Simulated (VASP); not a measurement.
Computed with PBEsol GGA, VASP's PBE PAW potentials (set 64) (plane waves; VASP 6.6.1).

Gaps are without spin-orbit coupling.

### Question
Order these relaxed crystals by band gap, smallest first: TeO2, P4_12_12 (92); Mg2Si, Fm-3m (225); Mg2ZnO3, P-3m1 (164); HgO, P3_121 (152).

### Answer
Mg2Si, Fm-3m (225) (0.11 eV), HgO, P3_121 (152) (1.20 eV), TeO2, P4_12_12 (92) (2.83 eV), Mg2ZnO3, P-3m1 (164) (3.04 eV)
